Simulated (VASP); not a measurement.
Computed with PBE GGA, VASP's PBE PAW potentials (set 64) (plane waves; VASP).

VASP input:

File KPOINTS:
```
Automatic mesh
0
Gamma
6 6 6
0 0 0
```

**POSCAR**
```
KI
1
    0.0000000000     3.6057000000     3.6057000000
    3.6057000000     0.0000000000     3.6057000000
    3.6057000000     3.6057000000     0.0000000000
K I
1 1
Direct
  0.0000000000   0.0000000000   0.0000000000
  0.5000000000   0.5000000000   0.5000000000
```

INCAR:
```
ALGO=Normal
EDIFF=1E-6
ENCUT=400
GGA=PE
ISIF=2
ISMEAR=1
LASPH=T
LCHARG=F
LMAXMIX=4
LREAL=F
LWAVE=F
NELM=100
PREC=Accurate
SIGMA=0.3
SYSTEM=KI
```

POTCAR, in this order: K_sv I (PBE.64 set). Program: vasp_std.

Output of the run:

File OSZICAR:
```
       N       E                     dE             d eps       ncg     rms          rms(c)
DAV:   1     0.792006426432E+02    0.79201E+02   -0.58393E+03   384   0.917E+02
DAV:   2    -0.550986502306E+00   -0.79752E+02   -0.76564E+02   460   0.221E+02
DAV:   3    -0.537317947442E+01   -0.48222E+01   -0.48259E+01   488   0.505E+01
DAV:   4    -0.563498847585E+01   -0.26181E+00   -0.26160E+00   724   0.108E+01
DAV:   5    -0.563617480438E+01   -0.11863E-02   -0.11863E-02   480   0.780E-01    0.275E+00
DAV:   6    -0.554520171960E+01    0.90973E-01   -0.13207E-01   464   0.217E+00    0.201E+00
DAV:   7    -0.553904072250E+01    0.61610E-02   -0.13592E-01   472   0.200E+00    0.791E-01
DAV:   8    -0.554522907727E+01   -0.61884E-02   -0.14425E-02   492   0.854E-01    0.105E-01
DAV:   9    -0.554580549310E+01   -0.57642E-03   -0.11715E-03   500   0.216E-01    0.710E-02
DAV:  10    -0.554599230235E+01   -0.18681E-03   -0.19209E-04   476   0.940E-02    0.172E-02
DAV:  11    -0.554600991867E+01   -0.17616E-04   -0.35635E-05   468   0.366E-02    0.122E-02
DAV:  12    -0.554601140194E+01   -0.14833E-05   -0.44578E-06   456   0.165E-02    0.981E-03
DAV:  13    -0.554601179486E+01   -0.39293E-06   -0.10422E-06   360   0.653E-03
   1 F= -.55460118E+01 E0= -.55601295E+01  d E =0.423532E-01
```

File OUTCAR:
```
------------------------ aborting loop because EDIFF is reached ----------------------------------------
  FORCE on cell =-STRESS in cart. coord.  units (eV):
  Direction    XX          YY          ZZ          XY          YZ          ZX
  --------------------------------------------------------------------------------------
  Total       -0.1062127     -0.1062127     -0.1062127     -0.0000000      0.0000000      0.0000000
  in kB       -1.8150484     -1.8150484     -1.8150484     -0.0000000      0.0000000      0.0000000
  external PRESSURE =      -1.8150484 kB  Pullay stress =       0.0000000 kB
  volume of cell :       93.76
      direct lattice vectors                 reciprocal lattice vectors
     0.000000000  3.605700000  3.605700000    -0.138669329  0.138669329  0.138669329
     3.605700000  0.000000000  3.605700000     0.138669329 -0.138669329  0.138669329
     3.605700000  3.605700000  0.000000000     0.138669329  0.138669329 -0.138669329
  FREE ENERGIE OF THE ION-ELECTRON SYSTEM (eV)
  ---------------------------------------------------
  free  energy   TOTEN  =        -5.5460117949 eV

  energy  without entropy=       -5.5883650132  energy(sigma->0) =       -5.56012953
```
(Selected blocks of OUTCAR.)

**OUTCAR**
```
 val. band max:       -0.7264155616   @ k =   0.0000   0.0000   0.0000

 cond. band min:       3.1031532212   @ k =   0.0000   0.0000   0.0000


 Fermi energy:        -0.7069153553

 k-point     1 :       0.0000    0.0000    0.0000
  band No.  band energies     occupation
      1     -29.3315      2.00000
      2     -12.8114      2.00000
      3     -12.8114      2.00000
      4     -12.8114      2.00000
      5     -11.1441      2.00000
      6      -0.7264      1.10976
      7      -0.7264      1.10976
      8      -0.7264      1.10976
      9       3.1032     -0.00000
     10       5.7932      0.00000
     11       5.7932      0.00000
     12       5.7932      0.00000

 k-point     2 :       0.1667    0.0000    0.0000
  band No.  band energies     occupation
      1     -29.3312      2.00000
      2     -12.8388      2.00000
      3     -12.8120      2.00000
      4     -12.8120      2.00000
      5     -11.0908      2.00000
      6      -1.0993      2.06901
      7      -0.8033      1.51375
      8      -0.8033      1.51375
      9       3.6931     -0.00000
     10       5.6959      0.00000
     11       6.0670      0.00000
     12       6.0670      0.00000

 k-point     3 :       0.3333    0.0000    0.0000
  band No.  band energies     occupation
      1     -29.3305      2.00000
      2     -12.8896      2.00000
      3     -12.8130      2.00000
      4     -12.8130      2.00000
      5     -10.9868      2.00000
      6      -1.6726      2.00005
      7      -0.9470      1.98018
      8      -0.9470      1.98018
      9       4.5182     -0.00000
     10       6.1442      0.00000
     11       6.7219      0.00000
     12       6.7219      0.00000

 k-point     4 :       0.5000    0.0000    0.0000
  band No.  band energies     occupation
      1     -29.3301      2.00000
      2     -12.9133      2.00000
      3     -12.8135      2.00000
      4     -12.8135      2.00000
      5     -10.9359      2.00000
      6      -1.9109      2.00000
...
```

Unless said otherwise, spin-orbit coupling is left out, though it shifts the bands of the heavy elements here.

The compound is KI in the rock salt structure. The cell was not relaxed at this level. The run is one of a series of settings (ISMEAR = 1, SIGMA = 0.3 against the base run), some of them coarse on purpose. KI is an insulator, so the partly filled valence states near Γ, the occupations above 2 and the Fermi level at the valence band's top are artefacts of this wide Methfessel–Paxton smearing, which also affects the energy and pressure.
